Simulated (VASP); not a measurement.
OSZICAR of a VASP run on NbC:

File OSZICAR:
```
       N       E                     dE             d eps       ncg     rms          rms(c)
DAV:   1    -0.200129254940E+03   -0.20013E+03   -0.21623E-04  6184   0.592E-02    0.326E-02
DAV:   2    -0.200130899215E+03   -0.16443E-02   -0.64173E-03  6760   0.328E-01    0.157E-01
DAV:   3    -0.200129167744E+03    0.17315E-02   -0.41532E-03  6528   0.269E-01    0.765E-03
DAV:   4    -0.200129176671E+03   -0.89269E-05   -0.99660E-05  5448   0.229E-02    0.264E-03
DAV:   5    -0.200129177035E+03   -0.36394E-06   -0.59366E-06  4272   0.869E-03
   1 F= -.20012918E+03 E0= -.20012745E+03  d E =-.517242E-02
```

Q: Which electronic solver shows in the log?

A: It is blocked Davidson (ALGO = Normal, or the opening steps of other solvers). The INCAR had ALGO = Normal.

Q: Can the final energy be trusted as converged?

A: The run converged. It stopped with EDIFF = 1E-6, NELM = 100 (PBE GGA, plane waves, VASP's PBE PAW potentials (set 64)). This holds for the electrons only: it is a single-point run at fixed geometry, and forces of up to 0.14 eV/Å remain, so the energy is not that of a fully relaxed slab.

The cell is a thin slab with vacuum, built from NbC (rock salt): (110) face.
